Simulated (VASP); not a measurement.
Computed with PBE GGA, VASP's PBE PAW potentials (set 64) (plane waves; VASP).

Input for VASP

**INCAR**
```
# general
SYSTEM =Nb(211) slab
PREC   =Normal
ENCUT  =400
LREAL  =.FALSE.
LASPH  =.TRUE.   # aspherical one-centre terms

# electronic loop
EDIFF  =1E-6   # SCF stop (eV)
NELM   =100   # most electronic steps
NELMIN =4
ALGO   =Normal
LMAXMIX=4

# smearing
ISMEAR =1   # Methfessel-Paxton
SIGMA  =0.1   # width (eV)

# functional
GGA    =PE

# output
LWAVE  =.FALSE.
LCHARG =.FALSE.
LORBIT =11
LVHAR  =.TRUE.

# other
LDIPOL =.TRUE.
IDIPOL =3
DIPOL  =0.5 0.5 0.5
```

### KPOINTS
```
Automatic mesh
0
Gamma
10 6 1
0 0 0
```

File POSCAR:
```
Nb(211) slab
1
    2.8653409868     0.0000000000     0.0000000000
    0.0000000000     4.6790822083     0.0000000000
    0.0000000000     0.0000000000    29.8972198556
Nb
11
Direct
  0.3271185800   0.5000000000   0.2780697531
  0.6759143471   0.0000000000   0.3178251655
  0.9972707679   0.5000000000   0.3622664935
  0.3291336278   1.0000000000   0.4098600740
  0.6699320110   0.5000000000   0.4539308228
  1.0000000000   0.0000000000   0.5000000000
  0.3300679890   0.5000000000   0.5460691772
  0.6708663722   0.0000000000   0.5901399260
  0.0027292321   0.5000000000   0.6377335065
  0.3240856529   0.0000000000   0.6821748345
  0.6728814200   0.5000000000   0.7219302469
```

POTCAR, in this order: Nb_sv (PBE.64 set). Program: vasp_std. Read from the step before: WAVECAR.

Output

**OSZICAR**
```
       N       E                     dE             d eps       ncg     rms          rms(c)
DAV:   1    -0.108324777595E+03   -0.10832E+03   -0.17801E-03  6406   0.222E-01    0.136E-01
DAV:   2    -0.108372768917E+03   -0.47991E-01   -0.11643E-01  6856   0.171E+00    0.108E+00
DAV:   3    -0.108323583138E+03    0.49186E-01   -0.81109E-02  6760   0.165E+00    0.513E-02
DAV:   4    -0.108323975358E+03   -0.39222E-03   -0.36224E-03  5888   0.156E-01    0.982E-03
DAV:   5    -0.108324002302E+03   -0.26943E-04   -0.22352E-04  6080   0.462E-02    0.733E-03
DAV:   6    -0.108324003545E+03   -0.12431E-05   -0.19592E-05  5032   0.183E-02    0.583E-03
DAV:   7    -0.108324003151E+03    0.39335E-06   -0.20152E-06  3400   0.818E-03
   1 F= -.10832400E+03 E0= -.10832294E+03  d E =-.318437E-02
```

File OUTCAR:
```
------------------------ aborting loop because EDIFF is reached ----------------------------------------
  FORCE on cell =-STRESS in cart. coord.  units (eV):
  Direction    XX          YY          ZZ          XY          YZ          ZX
  --------------------------------------------------------------------------------------
  Total       -6.7066002     -5.4297417     -2.5787456      0.0000000      0.0000000      0.7412858
  in kB      -26.8068145    -21.7031093    -10.3074511      0.0000000      0.0000000      2.9629784
  external PRESSURE =     -19.6057916 kB  Pullay stress =       0.0000000 kB
  volume of cell :      400.84
      direct lattice vectors                 reciprocal lattice vectors
     2.865340987  0.000000000  0.000000000     0.348998602  0.000000000  0.000000000
     0.000000000  4.679082208  0.000000000     0.000000000  0.213717126  0.000000000
     0.000000000  0.000000000 29.897219856     0.000000000  0.000000000  0.033447926
 POSITION                                       TOTAL-FORCE (eV/Angst)
 -----------------------------------------------------------------------------------
      0.93731      2.33954      8.31351        -0.114894     -0.000000      0.072575
      1.93673      0.00000      9.50209         0.050939     -0.000000      0.051239
      2.85752      2.33954     10.83076         0.021857      0.000000      0.092086
      0.94308      0.00000     12.25368        -0.025289     -0.000000     -0.088876
      1.91958      2.33954     13.57127         0.069282     -0.000000     -0.093034
      0.00000      0.00000     14.94861         0.000000     -0.000000     -0.000000
      0.94576      2.33954     16.32595        -0.069282      0.000000      0.093034
      1.92226      0.00000     17.64354         0.025289     -0.000000      0.088876
      0.00782      2.33954     19.06646        -0.021857     -0.000000     -0.092086
      0.92862      0.00000     20.39513        -0.050939     -0.000000     -0.051239
      1.92803      2.33954     21.58371         0.114894     -0.000000     -0.072575
 -----------------------------------------------------------------------------------
    total drift:                               -0.000000      0.000000     -0.000000
  FREE ENERGIE OF THE ION-ELECTRON SYSTEM (eV)
  ---------------------------------------------------
  free  energy   TOTEN  =      -108.3240031513 eV

  energy  without entropy=     -108.3208187861  energy(sigma->0) =     -108.32294170

 total charge

# of ion       s       p       d       tot
------------------------------------------
    1        2.227   5.927   2.609  10.764
    2        2.218   5.984   2.509  10.711
    3        2.218   6.007   2.509  10.734
    4        2.218   6.000   2.487  10.705
    5        2.217   5.997   2.496  10.710
    6        2.217   5.996   2.513  10.726
    7        2.217   5.997   2.496  10.710
    8        2.218   6.000   2.487  10.705
    9        2.218   6.007   2.509  10.734
   10        2.218   5.984   2.509  10.711
   11        2.227   5.927   2.609  10.764
--------------------------------------------------
tot         24.414  65.827  27.734 117.975
```
(Selected blocks of OUTCAR.)

OUTCAR:
```
 val. band max:        3.7652816334   @ k =   0.1000   0.1667   0.0000

 cond. band min:       3.7704044226   @ k =   0.4000   0.1667   0.0000


 Fermi energy:         3.7681757129

 k-point     1 :       0.0000    0.0000    0.0000
  band No.  band energies     occupation
      1     -50.8566      2.00000
      2     -50.8565      2.00000
      3     -50.6303      2.00000
      4     -50.6176      2.00000
      5     -50.5792      2.00000
      6     -50.5397      2.00000
      7     -50.4574      2.00000
      8     -50.4270      2.00000
      9     -50.4150      2.00000
     10     -50.3947      2.00000
     11     -50.3541      2.00000
     12     -27.3752      2.00000
     13     -27.3685      2.00000
     14     -27.2595      2.00000
     15     -27.2500      2.00000
     16     -27.1668      2.00000
     17     -27.0033      2.00000
     18     -26.9957      2.00000
     19     -26.9123      2.00000
     20     -26.7997      2.00000
     21     -26.7807      2.00000
     22     -26.7370      2.00000
     23     -26.6293      2.00000
     24     -26.5784      2.00000
     25     -26.5251      2.00000
     26     -26.4461      2.00000
     27     -26.4346      2.00000
     28     -26.3742      2.00000
     29     -26.3341      2.00000
     30     -26.2740      2.00000
     31     -26.2462      2.00000
     32     -26.1840      2.00000
     33     -26.1763      2.00000
     34     -26.1642      2.00000
     35     -26.1004      2.00000
     36     -26.0960      2.00000
     37     -26.0740      2.00000
     38     -26.0592      2.00000
     39     -26.0574      2.00000
     40     -26.0301      2.00000
     41     -26.0058      2.00000
     42     -25.9971      2.00000
     43     -25.9814      2.00000
     44     -25.9561      2.00000
     45      -1.9642      2.00000
     46      -1.4492      2.00000
     47      -0.6811      2.00000
     48       0.1506      2.00000
     49       0.2396      2.00000
     50       0.6580      2.00000
     51       0.8537      2.00000
...
```

The run did not end as a converged relaxation.

The cell is a thin slab with vacuum, built from Nb (bcc): (211) face.
